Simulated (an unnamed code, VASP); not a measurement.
# TiSe2: VASP beside the unnamed code

Wanted: the spread between two codes on one cell, functional and k mesh. The cell is taken from a series of runs on this material, whose earlier steps may have relaxed, scaled, displaced or heated it; both programs get it as it stands.

Method: plane waves, with VASP 6.6.1 beside it; PBEsol, in the unnamed code.

## (1) The starting structure

The cell holds 3 atoms: 1 Ti and 2 Se. Its edges and angles: a = 3.466 Å, b = 3.414 Å, c = 29.927 Å, α = 90.0°, β = 90.0°, γ = 120.5°. Vacuum lies along c.

Coordinates:

```xyz
3
Lattice="3.4660 0.0000 0.0000 -1.7330 2.9416 0.0000 0.0000 0.0000 29.9272" Properties=species:S:1:pos:R:3
Ti    0.0000    0.0000   10.0000
Se    0.0000    1.9710   11.5666
Se    1.7330    0.9706    8.4334
```

## (2) VASP: zone-centre phonons, PBEsol

Second derivatives magnify differences that forces hide, and they need a tight electronic threshold.

Lines of VASP's logs that name or quote its potential files are left out.

Input file INCAR:

```
SYSTEM = TiSe2
PREC = Accurate
ENCUT = 500
EDIFF = 1E-08
NELM = 120
ISMEAR = 1
SIGMA = 0.2
LREAL = .FALSE.
ALGO = Normal
GGA = PS
NBANDS = 18
LASPH = .TRUE.
LORBIT = 11
LWAVE = .FALSE.
LCHARG = .FALSE.
ISIF = 2
IBRION = 8
GGA_COMPAT = .FALSE.
NELMDL = -8
KPAR = 2
```

Input file POSCAR:

```
TiSe2
1.0
    3.4660201140      0.0000000000      0.0000000000
   -1.7330100570      2.9416282393      0.0000000000
    0.0000000000      0.0000000000     29.9272000000
Ti Se
1 2
Direct
    0.0000000000      0.0000000000      0.3341441899
    0.3350202865      0.6700405730      0.3864920113
    0.6649797135      0.3299594270      0.2817963685
```

Input file KPOINTS:

```
Automatic mesh
0
Gamma
15 15 1
0 0 0
```

The projector-augmented-wave data sets are Ti_sv and Se (PBE family, release 64).

Run with:

```console
> mpirun -np 2 vasp_std
```

Numbers of over 12 decimals in the logs are rounded to 6 here.

The log of the run:

```text
[banner, memory and clock lines left out]
running    2 mpi-ranks, on    1 nodes
 distrk:  each k-point on    1 cores,    2 groups
 distr:  one band on    1 cores,    1 groups

 POSCAR found type information on POSCAR TiSe
 POSCAR found :  2 types and       3 ions
|                                                                             |
|               ----> ADVICE to this user running VASP <----                  |
|                                                                             |
|     You enforced a specific xc type in the INCAR file but a different       |
|     [... a line on the potential file left out ...]
|     I HOPE YOU KNOW WHAT YOU ARE DOING!                                     |
|                                                                             |

 LDA part: xc-table for (Slater+PW92), standard interpolation
 POSCAR, INCAR and KPOINTS ok, starting setup
 FFT: planning ... GRIDC
 FFT: planning ... GRID_SOFT
 FFT: planning ... GRID
 WAVECAR not read
 entering main loop
       N       E                     dE             d eps       ncg     rms          rms(c)
DAV:   1     0.167845660708E+03    0.16785E+03   -0.10471E+04  2816   0.973E+02
DAV:   2     0.212330564090E+01   -0.16572E+03   -0.16173E+03  3038   0.237E+02
DAV:   3    -0.210998721493E+02   -0.23223E+02   -0.23053E+02  4006   0.822E+01
DAV:   4    -0.221925143501E+02   -0.10926E+01   -0.10902E+01  3140   0.171E+01
DAV:   5    -0.222786720999E+02   -0.86158E-01   -0.86139E-01  3590   0.371E+00
DAV:   6    -0.222795566242E+02   -0.88452E-03   -0.88450E-03  3338   0.459E-01
DAV:   7    -0.222795846491E+02   -0.28025E-04   -0.28024E-04  3464   0.686E-02
DAV:   8    -0.222795848859E+02   -0.23682E-06   -0.23719E-06  3330   0.746E-03    0.128E+01
DAV:   9    -0.207886765784E+02    0.14909E+01   -0.30399E+01  2660   0.434E+01    0.103E+01
DAV:  10    -0.198659979542E+02    0.92268E+00   -0.23512E+01  3006   0.345E+01    0.563E+00
DAV:  11    -0.193877108711E+02    0.47829E+00   -0.34265E+00  2534   0.150E+01    0.141E+00
DAV:  12    -0.193716890914E+02    0.16022E-01   -0.13212E-01  2584   0.294E+00    0.726E-01
DAV:  13    -0.193661162444E+02    0.55728E-02   -0.20604E-02  2924   0.105E+00    0.291E-01
DAV:  14    -0.193647936967E+02    0.13225E-02   -0.24989E-03  3096   0.397E-01    0.922E-02
[...]
DAV:  24    -0.193656002180E+02   -0.13148E-04   -0.74486E-07  2730   0.435E-03    0.698E-04
DAV:  25    -0.193656054636E+02   -0.52456E-05   -0.20290E-07  2910   0.184E-03    0.420E-04
DAV:  26    -0.193656074624E+02   -0.19989E-05   -0.42223E-08  2676   0.994E-04    0.361E-04
DAV:  27    -0.193656085878E+02   -0.11254E-05   -0.29023E-08  2372   0.121E-03    0.234E-04
DAV:  28    -0.193656087580E+02   -0.17016E-06   -0.86935E-10  2166   0.337E-04    0.135E-04
DAV:  29    -0.193656088836E+02   -0.12562E-06   -0.98467E-10  1768   0.271E-04    0.428E-05
DAV:  30    -0.193656088995E+02   -0.15938E-07    0.79628E-10  1694   0.106E-04    0.252E-05
DAV:  31    -0.193656089058E+02   -0.63123E-08    0.89939E-10  1432   0.456E-05
   1 F= -.19365609E+02 E0= -.19366231E+02  d E =0.186640E-02
 Linear response reoptimize wavefunctions to high precision
DAV:   1    -0.193656089066E+02   -0.76761E-09    0.94527E-10  1750   0.194E-05
DAV:   2    -0.193656089066E+02    0.90949E-11    0.95480E-10  1532   0.681E-06
 Linear response DOF=           6
 Linear response progress:
  Degree of freedom:   1/  6
       N       E                     dE             d eps       ncg     rms          rms(c)
RMM:   1    -0.717072522375E+00   -0.71707E+00    0.12598E+01  2323   0.132E+02
RMM:   2    -0.686689755983E+00    0.30383E-01   -0.33101E-01  3974   0.471E+00    0.229E-01
RMM:   3    -0.684088331080E+00    0.26014E-02   -0.23722E-02  4518   0.103E+00    0.117E-01
RMM:   4    -0.684068742900E+00    0.19588E-04   -0.15139E-02  5432   0.500E-01    0.326E-02
RMM:   5    -0.685270723190E+00   -0.12020E-02   -0.12162E-03  5686   0.181E-01    0.169E-02
RMM:   6    -0.685991055333E+00   -0.72033E-03   -0.36923E-04  5483   0.846E-02    0.857E-03
[...]
RMM:  19    -0.682091438084E+00   -0.99349E-07   -0.37398E-06  6259   0.154E-03    0.322E-05
RMM:  20    -0.682091473969E+00   -0.35885E-07   -0.34157E-06  6044   0.140E-03    0.455E-05
RMM:  21    -0.682091537120E+00   -0.63151E-07   -0.29801E-06  6238   0.128E-03    0.531E-05
RMM:  22    -0.682091703535E+00   -0.16641E-06   -0.27357E-06  5181   0.119E-03    0.528E-05
RMM:  23    -0.682091734591E+00   -0.31057E-07   -0.24809E-06  5953   0.110E-03    0.591E-05
RMM:  24    -0.682091761158E+00   -0.26567E-07   -0.23553E-06  5641   0.101E-03    0.649E-05
RMM:  25    -0.682091783176E+00   -0.22018E-07   -0.20595E-06  5240   0.947E-04    0.708E-05
RMM:  26    -0.682091816726E+00   -0.33550E-07   -0.20621E-06  5183   0.887E-04    0.748E-05
RMM:  27    -0.682091842804E+00   -0.26078E-07   -0.18959E-06  5217   0.832E-04    0.790E-05
RMM:  28    -0.682091865937E+00   -0.23134E-07   -0.17026E-06  4348   0.785E-04    0.833E-05
 first order change of Fermi-energy   0.75225E-02
 force on displaced ion       1 direction 2 :   0.000  -3.294  -0.399
 Linear response progress:
  Degree of freedom:   3/  6
       N       E                     dE             d eps       ncg     rms          rms(c)
RMM:   1    -0.800391344947E+00   -0.80039E+00    0.20801E+01  2309   0.137E+02
[...]
RMM:  24    -0.768122755873E+00   -0.92426E-07   -0.24466E-06  6145   0.144E-03    0.355E-05
RMM:  25    -0.768122671310E+00    0.84564E-07   -0.50856E-07  6376   0.136E-03    0.543E-05
RMM:  26    -0.768122755109E+00   -0.83799E-07   -0.52938E-07  5348   0.117E-03    0.249E-05
RMM:  27    -0.768122852464E+00   -0.97355E-07    0.54617E-07  5424   0.110E-03    0.297E-05
RMM:  28    -0.768122847581E+00    0.48828E-08    0.88232E-08  5753   0.984E-04    0.449E-05
 first order change of Fermi-energy  -0.30711E-04
 force on displaced ion       1 direction 3 :   0.000  -0.398 -13.475
 Linear response progress:
  Degree of freedom:   4/  6
       N       E                     dE             d eps       ncg     rms          rms(c)
RMM:   1    -0.796312860554E-01   -0.79631E-01   -0.11187E-02  9983   0.149E+00
RMM:   2    -0.744623495525E-01    0.51689E-02   -0.50164E-03  7930   0.393E-01    0.758E-02
RMM:   3    -0.748008111465E-01   -0.33846E-03   -0.13397E-03  9444   0.146E-01    0.441E-02
RMM:   4    -0.752109291561E-01   -0.41012E-03   -0.32342E-04  9388   0.826E-02    0.840E-03
RMM:   5    -0.751975363160E-01    0.13393E-04   -0.10012E-04 10201   0.373E-02    0.518E-03
RMM:   6    -0.751992162376E-01   -0.16799E-05   -0.18822E-05 10105   0.167E-02    0.248E-03
RMM:   7    -0.752048277057E-01   -0.56115E-05   -0.43256E-06  9952   0.861E-03    0.220E-03
RMM:   8    -0.752076882083E-01   -0.28605E-05   -0.46581E-06  9780   0.479E-03    0.951E-04
RMM:   9    -0.752098316812E-01   -0.21435E-05    0.46826E-07 10693   0.254E-03    0.265E-04
RMM:  10    -0.752101279536E-01   -0.29627E-06    0.66371E-07 10869   0.126E-03    0.156E-04
RMM:  11    -0.752104913838E-01   -0.36343E-06    0.29423E-07 11017   0.704E-04    0.441E-05
RMM:  12    -0.752104774714E-01    0.13912E-07    0.42937E-08 11053   0.417E-04    0.176E-05
RMM:  13    -0.752104471468E-01    0.30325E-07    0.67652E-09 11108   0.267E-04    0.880E-06
RMM:  14    -0.752104693129E-01   -0.22166E-07   -0.19261E-07 10982   0.186E-04    0.848E-06
RMM:  15    -0.752104600795E-01    0.92333E-08   -0.15755E-07 11082   0.140E-04    0.265E-06
RMM:  16    -0.752104682310E-01   -0.81515E-08   -0.82708E-09 11123   0.116E-04    0.230E-06
 first order change of Fermi-energy  -0.71229E-03
 force on displaced ion       2 direction 1 :  -3.598   0.003   0.001
 Linear response progress:
  Degree of freedom:   5/  6
       N       E                     dE             d eps       ncg     rms          rms(c)
RMM:   1    -0.791743665321E-01   -0.79174E-01   -0.14396E-02  5662   0.149E+00
RMM:   2    -0.738116162583E-01    0.53628E-02   -0.50304E-03  4526   0.395E-01    0.751E-02
RMM:   3    -0.741519524373E-01   -0.34034E-03   -0.13336E-03  5300   0.146E-01    0.439E-02
RMM:   4    -0.745457010921E-01   -0.39375E-03   -0.33062E-04  5100   0.876E-02    0.190E-02
RMM:   5    -0.745662554836E-01   -0.20554E-04   -0.95209E-05  5325   0.507E-02    0.832E-03
RMM:   6    -0.745533082620E-01    0.12947E-04   -0.24340E-05  5724   0.231E-02    0.344E-03
RMM:   7    -0.745543849318E-01   -0.10767E-05   -0.57651E-06  5946   0.103E-02    0.101E-03
RMM:   8    -0.745583852894E-01   -0.40004E-05   -0.36003E-06  6146   0.466E-03    0.635E-04
RMM:   9    -0.745600767880E-01   -0.16915E-05    0.12226E-06  6088   0.237E-03    0.259E-04
RMM:  10    -0.745608623991E-01   -0.78561E-06    0.65191E-07  6172   0.133E-03    0.913E-05
RMM:  11    -0.745604117977E-01    0.45060E-06    0.70858E-07  6126   0.755E-04    0.518E-05
RMM:  12    -0.745605328336E-01   -0.12104E-06   -0.62642E-07  6234   0.461E-04    0.305E-05
RMM:  13    -0.745605462133E-01   -0.13380E-07   -0.18438E-08  6258   0.290E-04    0.145E-05
RMM:  14    -0.745605776697E-01   -0.31456E-07   -0.18022E-07  6138   0.199E-04    0.684E-06
RMM:  15    -0.745605584241E-01    0.19246E-07    0.35962E-08  6288   0.148E-04    0.640E-06
RMM:  16    -0.745605859435E-01   -0.27519E-07   -0.16949E-08  6171   0.121E-04    0.414E-06
RMM:  17    -0.745605922347E-01   -0.62912E-08   -0.10715E-07  6250   0.104E-04    0.215E-06
RMM:  18    -0.745605967919E-01   -0.45573E-08   -0.92869E-08  6101   0.952E-05    0.888E-07
 first order change of Fermi-energy  -0.14791E-01
 force on displaced ion       2 direction 2 :   0.000  -3.553  -0.193
 Linear response progress:
  Degree of freedom:   6/  6
       N       E                     dE             d eps       ncg     rms          rms(c)
RMM:   1    -0.132246530167E+00   -0.13225E+00    0.60709E-04  5670   0.166E+00
RMM:   2    -0.125449127883E+00    0.67974E-02   -0.52224E-03  4626   0.408E-01    0.131E-01
RMM:   3    -0.125659589689E+00   -0.21046E-03   -0.10695E-03  4693   0.207E-01    0.119E-01
RMM:   4    -0.125686574328E+00   -0.26985E-04   -0.51710E-04  4842   0.156E-01    0.602E-02
RMM:   5    -0.125827799259E+00   -0.14122E-03   -0.19062E-04  5508   0.710E-02    0.163E-02
RMM:   6    -0.125809047791E+00    0.18751E-04   -0.54281E-05  5719   0.372E-02    0.877E-03
RMM:   7    -0.125800560389E+00    0.84874E-05   -0.13540E-05  5938   0.182E-02    0.459E-03
RMM:   8    -0.125800228724E+00    0.33166E-06   -0.76289E-06  5966   0.937E-03    0.212E-03
RMM:   9    -0.125803251048E+00   -0.30223E-05   -0.35006E-06  5918   0.462E-03    0.135E-03
RMM:  10    -0.125804004599E+00   -0.75355E-06    0.35746E-06  5560   0.358E-03    0.669E-04
RMM:  11    -0.125803243924E+00    0.76067E-06   -0.50576E-07  5745   0.187E-03    0.127E-04
RMM:  12    -0.125803211213E+00    0.32711E-07   -0.21139E-06  5888   0.100E-03    0.764E-05
RMM:  13    -0.125803183583E+00    0.27630E-07   -0.26915E-08  6075   0.606E-04    0.438E-05
RMM:  14    -0.125803249380E+00   -0.65797E-07   -0.62385E-07  5973   0.352E-04    0.185E-05
RMM:  15    -0.125803233482E+00    0.15898E-07    0.91107E-08  5625   0.264E-04    0.377E-05
RMM:  16    -0.125803306337E+00   -0.72856E-07   -0.14167E-07  5874   0.198E-04    0.113E-05
RMM:  17    -0.125803318121E+00   -0.11784E-07    0.99695E-09  6023   0.148E-04    0.626E-06
RMM:  18    -0.125803355714E+00   -0.37593E-07   -0.10782E-07  5827   0.127E-04    0.691E-06
RMM:  19    -0.125803362025E+00   -0.63112E-08   -0.11009E-07  6059   0.108E-04    0.900E-06
RMM:  20    -0.125803374397E+00   -0.12372E-07   -0.39099E-08  5984   0.985E-05    0.356E-06
RMM:  21    -0.125803374536E+00   -0.13838E-09   -0.14178E-07  6013   0.901E-05    0.225E-06
RMM:  22    -0.125803375844E+00   -0.13084E-08    0.41750E-08  6030   0.862E-05    0.141E-06
 first order change of Fermi-energy   0.56384E-01
 force on displaced ion       2 direction 3 :  -0.000  -0.177  -8.969
 Linear response finished
```

Parts of OUTCAR (step 2):

```text
ion  position               nearest neighbor table
   1  0.000  0.000  0.334-   2 2.52   3 2.52   2 2.53   2 2.53   3 2.53   3 2.53
   2  0.335  0.670  0.386-   1 2.52   1 2.53   1 2.53
   3  0.665  0.330  0.282-   1 2.52   1 2.53   1 2.53

  LATTYP: Found a base centered orthorhombic cell.
 ALAT       =     3.4660201140
 B/A-ratio  =     1.6974097914
 C/A-ratio  =     8.6344565281

 Subroutine GETGRP returns: Found  4 space group operations
 (whereof  2 operations were pure point group operations)

The static configuration has the point symmetry C_1h.
 The point group associated with its full space group is C_2h.

 Found     64 irreducible k-points:

   k-points           NKPTS =     64   k-points in BZ     NKDIM =     64   number of bands    NBANDS=     18

   dimension x,y,z NGX =    28 NGY =   28 NGZ =  224
   dimension x,y,z NGXF=    56 NGYF=   56 NGZF=  448

   ENCUT  =  500.0 eV  36.75 Ry    6.06 a.u.   6.32  6.22 54.56*2*pi/ulx,y,z

   NELECT =      24.0000    total number of electrons

 k-points in reciprocal lattice and weights: Automatic mesh
   0.00000000  0.00000000  0.00000000       0.004
   0.06666667 -0.00000000  0.00000000       0.018
   0.13333333  0.00000000  0.00000000       0.018
   0.20000000 -0.00000000  0.00000000       0.018
   0.26666667  0.00000000  0.00000000       0.018
   0.33333333  0.00000000  0.00000000       0.018
   0.40000000 -0.00000000  0.00000000       0.018
   0.46666667 -0.00000000  0.00000000       0.018
   0.00000000  0.06666667  0.00000000       0.009
[...]
0.00000000  0.46666667  0.00000000       0.009
   0.06666667  0.46666667  0.00000000       0.009

 average (electrostatic) potential at core
       1 -84.4010       2 -60.9628       3 -60.9628

  Total        0.2455902      0.9161986      0.0781374      0.0000000      0.0022007      0.0000000
  in kB        1.2895456      4.8107771      0.4102841      0.0000000      0.0115554      0.0000000
  external PRESSURE =       2.1702023 kB  Pullay stress =       0.0000000 kB

  energy-cutoff  :      500.00
  volume of cell :      305.13
      direct lattice vectors                 reciprocal lattice vectors
     3.466020114  0.000000000  0.000000000     0.288515348  0.169973892  0.000000000
    -1.733010057  2.941628239  0.000000000     0.000000000  0.339947784  0.000000000
     0.000000000  0.000000000 29.927200000     0.000000000  0.000000000  0.033414419

 POSITION                                       TOTAL-FORCE (eV/Angst)
 -----------------------------------------------------------------------------------
      0.00000      0.00000     10.00000         0.000000      0.000000      0.000000
     -0.00000      1.97101     11.56662        -0.000000      0.000726      0.028779
      1.73301      0.97062      8.43338         0.000000     -0.000726     -0.028779
 -----------------------------------------------------------------------------------
    total drift:                               -0.000000      0.000000      0.000033

 Eigenvectors and eigenvalues of the dynamical matrix
 ----------------------------------------------------

   1 f  =    9.471797 THz    59.513056 2PiTHz  315.945141 cm-1    39.172187 meV
             X         Y         Z           dx          dy          dz
      0.000000  0.000000 10.000000    -0.000000   -0.034301   -0.875420
     -0.000000  1.971010 11.566624    -0.000000    0.013528    0.340660
      1.733010  0.970618  8.433376     0.000000    0.013528    0.340660

   2 f  =    5.891308 THz    37.016182 2PiTHz  196.512895 cm-1    24.364483 meV
             X         Y         Z           dx          dy          dz
      0.000000  0.000000 10.000000    -0.000000   -0.000000   -0.000000
     -0.000000  1.971010 11.566624    -0.000000    0.020453    0.706811
      1.733010  0.970618  8.433376     0.000000   -0.020453   -0.706811

   3 f  =    4.837747 THz    30.396461 2PiTHz  161.369869 cm-1    20.007305 meV
             X         Y         Z           dx          dy          dz
      0.000000  0.000000 10.000000     0.877139    0.000000   -0.000000
     -0.000000  1.971010 11.566624    -0.339579    0.000000    0.000000
      1.733010  0.970618  8.433376    -0.339579   -0.000000   -0.000000

   4 f  =    4.671620 THz    29.352651 2PiTHz  155.828455 cm-1    19.320257 meV
             X         Y         Z           dx          dy          dz
      0.000000  0.000000 10.000000    -0.000000    0.874927   -0.034465
     -0.000000  1.971010 11.566624     0.000000   -0.341292    0.013318
      1.733010  0.970618  8.433376    -0.000000   -0.341292    0.013318

   5 f  =    4.108292 THz    25.813162 2PiTHz  137.037880 cm-1    16.990524 meV
             X         Y         Z           dx          dy          dz
      0.000000  0.000000 10.000000    -0.000000   -0.000000   -0.000000
     -0.000000  1.971010 11.566624     0.707107    0.000000   -0.000000
      1.733010  0.970618  8.433376    -0.707107   -0.000000    0.000000

   6 f  =    4.106819 THz    25.803902 2PiTHz  136.988722 cm-1    16.984429 meV
             X         Y         Z           dx          dy          dz
      0.000000  0.000000 10.000000     0.000000   -0.000000    0.000000
     -0.000000  1.971010 11.566624     0.000000   -0.706811    0.020453
      1.733010  0.970618  8.433376    -0.000000    0.706811   -0.020453

   7 f/i=    0.002187 THz     0.013741 2PiTHz    0.072949 cm-1     0.009045 meV
             X         Y         Z           dx          dy          dz
      0.000000  0.000000 10.000000    -0.000000   -0.085154   -0.474628
     -0.000000  1.971010 11.566624    -0.000000   -0.108981   -0.609804
      1.733010  0.970618  8.433376    -0.000000   -0.108981   -0.609804

   8 f/i=    0.004256 THz     0.026740 2PiTHz    0.141957 cm-1     0.017600 meV
             X         Y         Z           dx          dy          dz
      0.000000  0.000000 10.000000     0.000000   -0.475474    0.084737
     -0.000000  1.971010 11.566624     0.000000   -0.609475    0.109143
      1.733010  0.970618  8.433376     0.000000   -0.609475    0.109143

   9 f/i=    0.011613 THz     0.072966 2PiTHz    0.387364 cm-1     0.048027 meV
             X         Y         Z           dx          dy          dz
      0.000000  0.000000 10.000000     0.480237    0.000000   -0.000000
     -0.000000  1.971010 11.566624     0.620231    0.000000   -0.000000
      1.733010  0.970618  8.433376     0.620231    0.000000   -0.000000

 ELASTIC MODULI CONTR FROM IONIC RELAXATION (kBar)
 Direction    XX          YY          ZZ          XY          YZ          ZX
 --------------------------------------------------------------------------------
 XX         -81.6584    -55.0726   -139.3731     -0.0000     43.1877      0.0000
 YY         -55.0726    -86.2139   -143.2332      0.0000    -48.9784     -0.0000
 ZZ        -139.3731   -143.2332   -287.2812      0.0000     -4.6557     -0.0000
 XY          -0.0000      0.0000      0.0000    -14.5276      0.0000     42.7728
 YZ          43.1877    -48.9784     -4.6557      0.0000   -147.1586     -0.0000
 ZX           0.0000     -0.0000     -0.0000     42.7728     -0.0000   -125.9336
 --------------------------------------------------------------------------------
```

This run has no spin polarisation, so a moment on Ti, if there is one, isn't seen.

[end of part 1 of 2]

[Lines on the potential files, build, host, timing and source positions are cut from VASP's logs without a mark.]

[Logs are printed without paths, hosts, clocks, repeated set-up lines and the standing remarks that a program may print on its own settings, such as how far it seeks lower states.]

[Hosts, paths, dates, database ids (printed as entryN), source tags and the programs' standing remarks are cut or masked in the printed files.]

[VASP runs that did not converge can be left out without a line of their own.]
